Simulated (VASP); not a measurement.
Here is the system:

```
CELL_PARAMETERS angstrom
      9.17585    -4.80660     0.00041
      9.17585     4.80660     0.00041
      6.65764     0.00000     7.93570
ATOMIC_POSITIONS crystal
  Ga 0.42750 0.42769 0.42343
  Al 0.17600 0.17600 0.17600
  Al 0.07400 0.07400 0.07400
  Al 0.32160 0.33055 0.32053
  Al 0.42600 0.42600 0.92600
  Al 0.17600 0.17600 0.67600
  Al 0.07400 0.07400 0.57400
  Al 0.32400 0.32400 0.82400
  Al 0.42600 0.92600 0.42600
  Al 0.17600 0.67600 0.17600
  Al 0.07400 0.57400 0.07400
  Al 0.32400 0.82400 0.32400
  Al 0.42600 0.92600 0.92600
  Al 0.17600 0.67600 0.67600
  Al 0.07922 0.57112 0.57657
  Al 0.32400 0.82400 0.82400
  Al 0.92600 0.42600 0.42600
  Al 0.67600 0.17600 0.17600
  Al 0.57400 0.07400 0.07400
  Al 0.82400 0.32400 0.32400
  Al 0.92600 0.42600 0.92600
  Al 0.67600 0.17600 0.67600
  Al 0.57150 0.07890 0.56904
  Al 0.82400 0.32400 0.82400
  Al 0.92600 0.92600 0.42600
  Al 0.67600 0.67600 0.17600
  Al 0.57774 0.56742 0.07779
  Al 0.82400 0.82400 0.32400
  Al 0.92600 0.92600 0.92600
  Al 0.67600 0.67600 0.67600
  Al 0.57400 0.57400 0.57400
  Al 0.82400 0.82400 0.82400
  O  0.22200 0.02800 0.37500
  O  0.02800 0.37500 0.22200
  O  0.27800 0.47200 0.12500
  O  0.12500 0.27800 0.47200
  O  0.47200 0.12500 0.27800
  O  0.37500 0.22200 0.02800
  O  0.22200 0.02800 0.87500
  O  0.02800 0.37500 0.72200
  O  0.27827 0.47585 0.62657
  O  0.12500 0.27800 0.97200
  O  0.47200 0.12500 0.77800
  O  0.37327 0.22831 0.52857
  O  0.22554 0.52267 0.37548
  O  0.02800 0.87500 0.22200
  O  0.27800 0.97200 0.12500
  O  0.12500 0.77800 0.47200
  O  0.46725 0.63020 0.27601
  O  0.37500 0.72200 0.02800
  O  0.22200 0.52800 0.87500
  O  0.02800 0.87500 0.72200
  O  0.27800 0.97200 0.62500
  O  0.12500 0.77800 0.97200
  O  0.47200 0.62500 0.77800
  O  0.37500 0.72200 0.52800
  O  0.72200 0.02800 0.37500
  O  0.53254 0.37637 0.21884
  O  0.77800 0.47200 0.12500
  O  0.62413 0.28222 0.46784
  O  0.97200 0.12500 0.27800
  O  0.87500 0.22200 0.02800
  O  0.72200 0.02800 0.87500
  O  0.52800 0.37500 0.72200
  O  0.77800 0.47200 0.62500
  O  0.62500 0.27800 0.97200
  O  0.97200 0.12500 0.77800
  O  0.87500 0.22200 0.52800
  O  0.72200 0.52800 0.37500
  O  0.52800 0.87500 0.22200
  O  0.77800 0.97200 0.12500
  O  0.62500 0.77800 0.47200
  O  0.97200 0.62500 0.27800
  O  0.87500 0.72200 0.02800
  O  0.72200 0.52800 0.87500
  O  0.52800 0.87500 0.72200
  O  0.77800 0.97200 0.62500
  O  0.62500 0.77800 0.97200
  O  0.97200 0.62500 0.77800
  O  0.87500 0.72200 0.52800
```
Cell charge +1.

Level of theory: PBE GGA, VASP's PBE PAW potentials (set 64) (plane waves; VASP). Numerical set-up: PREC = Normal, LREAL = Auto, ISYM = 0, NELECT = 383.0, EDIFF = 1E-5, 400 eV cut-off, 1×1×1 Γ-centred mesh, Gaussian smearing of 0.050 eV, potentials Ga Al O. Starting moments (MAGMOM): 80*0.0125. The cell's moment is fixed (NUPDOWN = 1).

The cell is charged, with a uniform compensating background. The supercell is sampled at Γ alone, which is coarse: total energies, pressure and levels can be off, energies of defects by several tenths of an eV.

### Question
The ions are relaxed. Predict the relaxed structure.

### Answer

```
CELL_PARAMETERS angstrom
      9.17585    -4.80660     0.00041
      9.17585     4.80660     0.00041
      6.65764     0.00000     7.93570
ATOMIC_POSITIONS crystal
  Ga 0.42823 0.42865 0.42775
  Al 0.17613 0.17640 0.17593
  Al 0.07394 0.07387 0.07375
  Al 0.32402 0.32438 0.32410
  Al 0.42615 0.42679 0.92629
  Al 0.17554 0.17581 0.67667
  Al 0.07441 0.07406 0.57357
  Al 0.32381 0.32291 0.82646
  Al 0.42675 0.92654 0.42602
  Al 0.17586 0.67691 0.17514
  Al 0.07373 0.57390 0.07443
  Al 0.32258 0.82709 0.32354
  Al 0.42616 0.92671 0.92574
  Al 0.17561 0.67686 0.67720
  Al 0.07195 0.57477 0.57469
  Al 0.32404 0.82401 0.82354
  Al 0.92631 0.42617 0.42656
  Al 0.67671 0.17562 0.17563
  Al 0.57374 0.07469 0.07357
  Al 0.82661 0.32394 0.32245
  Al 0.92627 0.42617 0.92628
  Al 0.67737 0.17561 0.67641
  Al 0.57473 0.07216 0.57421
  Al 0.82384 0.32414 0.82370
  Al 0.92638 0.92624 0.42600
  Al 0.67656 0.67767 0.17521
  Al 0.57469 0.57508 0.07136
  Al 0.82397 0.82382 0.32381
  Al 0.92612 0.92632 0.92609
  Al 0.67616 0.67627 0.67585
  Al 0.57394 0.57402 0.57372
  Al 0.82403 0.82404 0.82355
  O  0.22143 0.02885 0.37463
  O  0.02859 0.37493 0.22142
  O  0.27805 0.47174 0.12507
  O  0.12506 0.27817 0.47148
  O  0.47159 0.12536 0.27790
  O  0.37481 0.22180 0.02841
  O  0.22138 0.02855 0.87502
  O  0.02849 0.37491 0.72161
  O  0.27120 0.47322 0.63335
  O  0.12450 0.27865 0.97226
  O  0.47125 0.12573 0.77774
  O  0.37573 0.21647 0.52908
  O  0.21616 0.52971 0.37554
  O  0.02853 0.87521 0.22119
  O  0.27861 0.97263 0.12411
  O  0.12538 0.77835 0.47122
  O  0.47280 0.63410 0.27066
  O  0.37495 0.72199 0.02776
  O  0.22132 0.52918 0.87603
  O  0.02850 0.87542 0.72146
  O  0.27816 0.97083 0.62518
  O  0.12499 0.77907 0.97125
  O  0.47178 0.62510 0.77821
  O  0.37507 0.72168 0.52810
  O  0.72170 0.02833 0.37469
  O  0.52941 0.37611 0.21570
  O  0.77804 0.47154 0.12515
  O  0.63358 0.27124 0.47255
  O  0.97238 0.12453 0.27835
  O  0.87530 0.22134 0.02833
  O  0.72155 0.02854 0.87509
  O  0.52830 0.37517 0.72115
  O  0.77852 0.47179 0.62480
  O  0.62545 0.27817 0.97040
  O  0.97133 0.12516 0.77881
  O  0.87606 0.22145 0.52882
  O  0.72121 0.52842 0.37484
  O  0.52897 0.87640 0.22105
  O  0.77893 0.97144 0.12490
  O  0.62507 0.77846 0.47157
  O  0.97052 0.62541 0.27802
  O  0.87518 0.72181 0.02833
  O  0.72216 0.52861 0.87397
  O  0.52860 0.87455 0.72164
  O  0.77955 0.97002 0.62539
  O  0.62569 0.77976 0.96933
  O  0.97003 0.62566 0.77941
  O  0.87439 0.72211 0.52845
```
Cell charge +1. The cell ends with 1.00 μB, on the first 30 sites 0.00 0.00 0.00 0.00 0.00 0.00 0.00 0.00 0.00 0.00 0.00 0.00 0.00 0.00 0.00 0.00 0.00 0.00 0.00 0.00 0.00 0.00 0.00 0.00 0.00 0.00 0.00 0.00 0.00 0.00 μB. These sites are all cations. The moment belongs to a hole spread thinly over the oxygens (about 0.02 μB on each), not to a level of the Ga atom. PBE tends to spread holes out too much.

### Question
How much energy does the relaxation gain?

### Answer
The energy (σ→0) changes by -7.4 meV/atom, in 10 ionic steps. The atoms around Ga were displaced irregularly at the start, so this includes the energy of undoing those displacements and isn't the defect's own relaxation energy.

The cell is a supercell with a defect, built from Al2O3 (corundum): Ga_Al, charge +1.
